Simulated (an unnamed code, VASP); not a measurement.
# TiO2 in two plane-wave programs, part 3 of 3

One calculation is typed for both programs; each brings its own data sets. How far apart do they land? Of the first pair: The structure shown is frame 165 of the unnamed code's trajectory.

VASP 6.6.1 and the unnamed code.

So far. Step 4 (Differences): The forces differ by 110 meV/Å r.m.s., which is 5.2 % of the r.m.s. force of 2.099 eV/Å (both taken over all components). Moments aren't recorded for both runs of this pair, so they may hold unlike magnetic states. Step 5 (unnamed code: dynamics, PBEsol): This is the run of step 2 again, met here at its other cell.

## Step 6: VASP: single point, PBEsol, pair 2

Level of this step: PBEsol, zero-moment start; plane waves and PAW (Ti_sv, O) (VASP).

The same cell, functional, mesh and smearing now go to VASP, with its own data sets.

File INCAR:

```
SYSTEM = TiO2
PREC = Accurate
ENCUT = 520
EDIFF = 1E-06
NELM = 200
ISMEAR = -1
SIGMA = 0.1
LREAL = .FALSE.
ALGO = Normal
GGA = PS
NBANDS = 144
ISPIN = 2
MAGMOM = 0 -0 0 0 0 0 0 -0 -0 0 0 0 -0 -0 -0 0 -0 -0 0 -0 0 -0 -0 -0 -0 0 0 0 0 -0
LASPH = .TRUE.
LMAXMIX = 4
LORBIT = 11
LWAVE = .FALSE.
LCHARG = .FALSE.
ISIF = 2
GGA_COMPAT = .FALSE.
```

File POSCAR:

```
TiO2
1.0
    7.1686561235      0.0000000000      0.0000000000
    0.0000000000      7.1686561235      0.0000000000
    0.0000000000      0.0000000000      7.1686561235
Ti O
10 20
Direct
    0.9787459294      0.7099883036      0.8915429740
    0.7068217407      0.1850834876      0.4095739772
    0.4386632509      0.7825650866      0.8427272694
    0.0536241373      0.9644419932      0.4307776725
    0.7039541182      0.4651486893      0.6600951306
    0.2808254386      0.5918640714      0.2090137920
    0.9784114176      0.2678170032      0.0024527610
    0.7238720774      0.7002696061      0.2693287231
    0.4432475132      0.2375090911      0.0550168669
    0.2788560146      0.4097215642      0.6558421717
    0.9187875505      0.1929602777      0.4638091077
    0.4143699947      0.6147579022      0.6316687426
    0.2178927226      0.1530709323      0.1903056830
    0.0533465399      0.7881680893      0.2311412309
    0.8255516652      0.2737549362      0.8276349008
    0.2494728397      0.4415409172      0.3985095603
    0.4605793531      0.0467186416      0.8874190663
    0.7267878261      0.8111248329      0.0375204216
    0.7210765743      0.1644838107      0.1211245155
    0.2378352331      0.7317358944      0.9598769986
    0.7411262179      0.7154048000      0.7385761058
    0.3228716736      0.4024439100      0.9036950425
    0.0361392529      0.4963728122      0.0873491473
    0.1126604465      0.8986413756      0.6622973565
    0.4808473081      0.7237497392      0.3466126645
    0.7666206755      0.4865487952      0.4026163273
    0.5207479527      0.4560539582      0.1377636002
    0.5660388684      0.2914848809      0.5902415916
    0.7647917414      0.9298161169      0.3953704783
    0.0524346535      0.4910665178      0.6835550368
```

File KPOINTS:

```
Automatic mesh
0
Gamma
1 1 1
0 0 0
```

Potentials, in the order of the species: Ti_sv and O (PBE family, release 64).

The run is started by

```bash
$ mpirun -np 4 vasp_gam
```

Log:

```text
[banner, memory and clock lines left out]
running    4 mpi-ranks, on    1 nodes
[...]
[... a notice as in an earlier step ...]

 [... a notice as in an earlier step ...]

 LDA part: xc-table for (Slater+PW92), standard interpolation
 POSCAR, INCAR and KPOINTS ok, starting setup
[...]
entering main loop
       N       E                     dE             d eps       ncg     rms          rms(c)
DAV:   1     0.476540733531E+04    0.47654E+04   -0.13257E+05   584   0.209E+03
DAV:   2     0.844841501276E+03   -0.39206E+04   -0.37707E+04   576   0.656E+02
DAV:   3    -0.221004221260E+03   -0.10658E+04   -0.10024E+04   752   0.284E+02
DAV:   4    -0.335203325774E+03   -0.11420E+03   -0.11349E+03   800   0.105E+02
[...]
DAV:  20    -0.260506401735E+03   -0.56566E-05   -0.96769E-06   688   0.130E-02    0.594E-03
DAV:  21    -0.260506403638E+03   -0.19027E-05   -0.33107E-06   528   0.733E-03    0.401E-03
DAV:  22    -0.260506403920E+03   -0.28223E-06   -0.99291E-07   416   0.524E-03
   1 F= -.26050640E+03 E0= -.26049998E+03  d E =-.128440E-01  mag=    -0.0000
```

Parts of OUTCAR (step 6):

```text
  Total      -10.2440141     10.6478696      9.5539092      8.6422009      7.1674682      4.3920746
  in kB      -44.5520311     46.3084305     41.5507100     37.5856182     31.1718883     19.1014815
  external PRESSURE =      14.4357032 kB  Pullay stress =       0.0000000 kB

 POSITION                                       TOTAL-FORCE (eV/Angst)
 -----------------------------------------------------------------------------------
      7.01629      5.08966      6.39116        -1.849095     -0.073894     -0.099579
      5.06696      1.32680      2.93609        -4.365570     -1.957708     -6.605989
      3.14463      5.60994      6.04122         3.626368      3.250757     -1.000865
      0.38441      6.91375      3.08810        -1.277100     -0.644455     -2.167621
      5.04641      3.33449      4.73200         4.745667      4.511425      0.442284
      2.01314      4.24287      1.49835         1.675985     -0.227081      2.105484
      7.01390      1.91989      0.01758         0.231630     -1.213206      3.509327
      5.18919      5.01999      1.93073        -1.849348      1.267706     -0.007412
      3.17749      1.70262      0.39440        -0.757974     -2.923864      1.500333
      1.99902      2.93715      4.70151         0.024261     -0.185024     -2.095060
      6.58647      1.38327      3.32489         8.104418      1.327702      2.459121
      2.97048      4.40699      4.52822         1.936429      1.855537      2.420239
      1.56200      1.09731      1.36424         0.038634     -0.058763     -0.989065
      0.38242      5.65011      1.65697         0.387656      0.713769      2.021765
[...]
-----------------------------------------------------------------------------------
    total drift:                               -0.001163      0.001703      0.000273

  FREE ENERGIE OF THE ION-ELECTRON SYSTEM (eV)
  ---------------------------------------------------
  free  energy   TOTEN  =      -260.5064039200 eV

  energy  without entropy=     -260.4935599650  energy(sigma->0) =     -260.49998194

 magnetization (x)
# of ion       s       p       d       tot
------------------------------------------
    1        0.000   0.000  -0.000  -0.000
    2        0.000   0.000   0.000   0.000
    3        0.000   0.000   0.000   0.000
    4       -0.000  -0.000  -0.000  -0.000
    5       -0.000   0.000   0.000   0.000
    6       -0.000  -0.000   0.000   0.000
    7       -0.000  -0.000  -0.000  -0.000
    8        0.000  -0.000   0.000   0.000
    9        0.000   0.000   0.000   0.000
   10        0.000  -0.000   0.000   0.000
   11        0.000   0.000   0.000   0.000
   12       -0.000  -0.000   0.000  -0.000
   13        0.000   0.000   0.000   0.000
[...]
--------------------------------------------------
tot          0.000  -0.000  -0.000  -0.000

[... 2 parts as in an earlier step ...]

[... 1 further part left out ...]
[key lines of the parts left out:]
E-fermi :   4.0934
```

The run ends at a pressure of 1.44 GPa, with forces up to 8.6 eV/Å.

## Step 7: Differences

Forces on 7 of the 30 atoms, those with the largest forces and the largest differences (eV/Å; atoms numbered as in POSCAR):

```
atom         unnamed x, y, z            VASP x, y, z
 Ti2  -3.847, -1.940, -6.438  -4.366, -1.958, -6.606
 Ti3    3.461, 3.213, -0.932    3.626, 3.251, -1.001
 Ti5     4.662, 4.389, 0.339     4.746, 4.511, 0.442
 Ti7    0.057, -1.067, 3.340    0.232, -1.213, 3.509
 O11     7.605, 1.278, 2.324     8.104, 1.328, 2.459
 O17  -0.297, -3.246, -1.903  -0.301, -3.230, -1.948
 O28   -5.159, -3.200, 0.266   -5.342, -3.349, 0.246
```

The forces differ by 111 meV/Å r.m.s., which is 5.3 % of the r.m.s. force of 2.112 eV/Å (both taken over all components). Moments aren't recorded for both runs of this pair, so they may hold unlike magnetic states.

## Step 8: unnamed code: dynamics, PBEsol

One frame of this run of dynamics is then solved in both programs, so the motion causes no difference.

The structure compared here is frame 495 of the unnamed code's trajectory.

This is the run of step 2 again, met here at its other cell.

## Step 9: VASP: single point, PBEsol, pair 3

The same cell, functional, mesh and smearing now go to VASP, with its own data sets.

INCAR is that of step 6.

File POSCAR:

```
TiO2
1.0
    7.1686561235      0.0000000000      0.0000000000
    0.0000000000      7.1686561235      0.0000000000
    0.0000000000      0.0000000000      7.1686561235
Ti O
10 20
Direct
    0.9667682311      0.6987291500      0.8029362688
    0.6983933828      0.0869772334      0.4389239693
    0.5438277318      0.7844939000      0.8121160926
    0.0855267695      0.8132912082      0.3032908766
    0.6752519463      0.4371636672      0.6427401344
    0.2896322496      0.5151049146      0.1079004191
    0.9410784788      0.2412830202      0.9013963025
    0.7730810217      0.4923908944      0.1880374755
    0.4000802871      0.0463219318      0.0933215359
    0.2285503515      0.3986577053      0.6178840111
    0.8970714858      0.0110409643      0.3561646641
    0.6124216205      0.6810933480      0.5680191559
    0.1543066066      0.0070241724      0.1748147740
    0.1035089405      0.7273073098      0.0389438404
    0.7353502399      0.1624929387      0.6987994561
    0.2272213888      0.5462122792      0.3456159645
    0.4273664334      0.9834028692      0.8342336444
    0.7672659848      0.5193835408      0.8700683944
    0.5107453806      0.9636831340      0.3125853663
    0.4433974716      0.4990928479      0.7901645756
    0.7876494426      0.8432148084      0.9013205561
    0.1332378041      0.2052651117      0.7644887557
    0.0122163590      0.3753086985      0.0674935430
    0.0801818347      0.7701914982      0.6056197878
    0.5185513067      0.6113260177      0.1577238440
    0.7255135287      0.3210891917      0.3750892711
    0.3747463895      0.2672950086      0.1264655273
    0.4307030421      0.2461620206      0.5160647876
    0.8812046346      0.6510748904      0.3207343134
    0.9420645944      0.4675123122      0.6728360123
```

KPOINTS is that of step 6.

The run is started by

```bash
$ mpirun -np 4 vasp_gam
```

Log:

```text
[... set-up lines as in an earlier step ...]
 entering main loop
       N       E                     dE             d eps       ncg     rms          rms(c)
DAV:   1     0.474072266440E+04    0.47407E+04   -0.13302E+05   584   0.209E+03
DAV:   2     0.828296187226E+03   -0.39124E+04   -0.37557E+04   576   0.654E+02
DAV:   3    -0.222167365217E+03   -0.10505E+04   -0.99616E+03   768   0.283E+02
DAV:   4    -0.333855474861E+03   -0.11169E+03   -0.11093E+03   776   0.104E+02
[...]
DAV:  19    -0.262648279142E+03   -0.52243E-05   -0.33014E-05   816   0.239E-02    0.998E-03
DAV:  20    -0.262648280319E+03   -0.11768E-05   -0.87341E-06   736   0.126E-02    0.614E-03
DAV:  21    -0.262648280998E+03   -0.67942E-06   -0.25669E-06   528   0.707E-03
   1 F= -.26264828E+03 E0= -.26264773E+03  d E =-.109259E-02  mag=     0.0000
```

From OUTCAR (step 9):

```text
  Total        5.8913678     24.8355255     -0.0308202      5.1665151      9.7588829    -13.6705305
  in kB       25.6220265    108.0116726     -0.1340396     22.4695845     42.4421566    -59.4542228
  external PRESSURE =      44.4998865 kB  Pullay stress =       0.0000000 kB

 POSITION                                       TOTAL-FORCE (eV/Angst)
 -----------------------------------------------------------------------------------
      6.93043      5.00895      5.75597         0.291325      0.362371      1.951796
      5.00654      0.62351      3.14650        -4.069088     -1.190233      3.793220
      3.89851      5.62377      5.82178         3.934656     -5.546146     -1.619210
      0.61311      5.83020      2.17419        -0.559955     -0.475507      2.461461
      4.84065      3.13388      4.60758        -2.369425     -0.885867     -0.988106
      2.07627      3.69261      0.77350         1.075265      0.519056      0.942923
      6.74627      1.72968      6.46180        -3.528007     -3.600034     -6.957808
      5.54195      3.52978      1.34798        -2.137353      1.286728     -0.734379
      2.86804      0.33207      0.66899        -0.855553     -4.260251      2.011852
      1.63840      2.85784      4.42940         4.624631     -0.930333     -1.892557
      6.43080      0.07915      2.55322         2.895395     -2.424641     -1.053672
      4.39024      4.88252      4.07193         0.296006      1.169207      1.292412
      1.10617      0.05035      1.25319         1.622181      1.639071     -1.014199
      0.74202      5.21382      0.27917         1.473640     -2.617152     -1.177698
[...]
-----------------------------------------------------------------------------------
    total drift:                                0.000999      0.000968     -0.000419

  FREE ENERGIE OF THE ION-ELECTRON SYSTEM (eV)
  ---------------------------------------------------
  free  energy   TOTEN  =      -262.6482809984 eV

  energy  without entropy=     -262.6471884082  energy(sigma->0) =     -262.64773470

 magnetization (x)
# of ion       s       p       d       tot
------------------------------------------
    1       -0.000   0.000   0.000   0.000
    2       -0.000  -0.000  -0.000  -0.000
    3       -0.000  -0.000  -0.000  -0.000
    4       -0.000   0.000  -0.000  -0.000
    5       -0.000  -0.000   0.000   0.000
    6        0.000  -0.000   0.000   0.000
    7        0.000   0.000   0.000   0.000
    8        0.000   0.000  -0.000  -0.000
    9       -0.000  -0.000   0.000   0.000
   10        0.000   0.000  -0.000  -0.000
   11        0.000   0.000   0.000   0.000
   12       -0.000  -0.000   0.000  -0.000
   13       -0.000  -0.000   0.000  -0.000
[...]
--------------------------------------------------
tot         -0.000   0.000  -0.000   0.000

[... 2 parts as in an earlier step ...]

[... 1 further part left out ...]
[key lines of the parts left out:]
E-fermi :   4.3189
```

The run ends at a pressure of 4.45 GPa, with forces up to 8.6 eV/Å.

## Step 10: Comparison

Forces on 8 of the 30 atoms, those with the largest forces and the largest differences (eV/Å; atoms numbered as in POSCAR):

```
atom         unnamed x, y, z            VASP x, y, z
 Ti2   -3.860, -1.233, 3.633   -4.069, -1.190, 3.793
 Ti3   3.859, -5.328, -1.602   3.935, -5.546, -1.619
 Ti7  -3.264, -3.381, -6.815  -3.528, -3.600, -6.958
 Ti9   -0.892, -3.975, 2.130   -0.856, -4.260, 2.012
Ti10   4.593, -1.025, -1.842   4.625, -0.930, -1.893
 O18   -2.660, -0.732, 5.787   -2.675, -0.705, 5.908
 O23     1.171, 2.831, 4.689     1.321, 3.028, 4.959
 O30   4.193, -2.480, -3.186   4.224, -2.525, -3.232
```

The forces differ by 111 meV/Å r.m.s., which is 4.8 % of the r.m.s. force of 2.336 eV/Å (both taken over all components). Moments aren't recorded for both runs of this pair, so they may hold unlike magnetic states.

## Step 11: Outcome

```json
{
 "r.m.s. force difference (single point, PBEsol, pair 1)": "5.2 % of the r.m.s. force",
 "r.m.s. force difference (single point, PBEsol, pair 2)": "5.3 % of the r.m.s. force",
 "r.m.s. force difference (single point, PBEsol, pair 3)": "4.8 % of the r.m.s. force"
}
```

**Reading.** The r.m.s. force difference is 5.3 % of the r.m.s. force (single point, PBEsol, pair 2), beyond the 3 % picked in this series as the mark of a large difference. What causes the difference of the single point, PBEsol, pair 1 pair stays open here; the unnamed code's own log doubts the convergence of this run. What causes the difference of the single point, PBEsol, pair 2 pair stays open here; the unnamed code's own log doubts the convergence of this run. What causes the difference of the single point, PBEsol, pair 3 pair stays open here; the unnamed code's own log doubts the convergence of this run. 6 further pairs of this series are not shown here. Such differences can come from data sets, numerical settings and the points named under the comparisons, not from the functional's error against experiment.

[Lines on the potential files, build, host, timing and source positions are cut from VASP's logs without a mark.]

[Logs are printed without paths, hosts, clocks, repeated set-up lines and the standing remarks that a program may print on its own settings, such as how far it seeks lower states.]

[Hosts, paths, dates, database ids (printed as entryN), source tags and the programs' standing remarks are cut or masked in the printed files.]

[VASP runs that did not converge can be left out without a line of their own.]
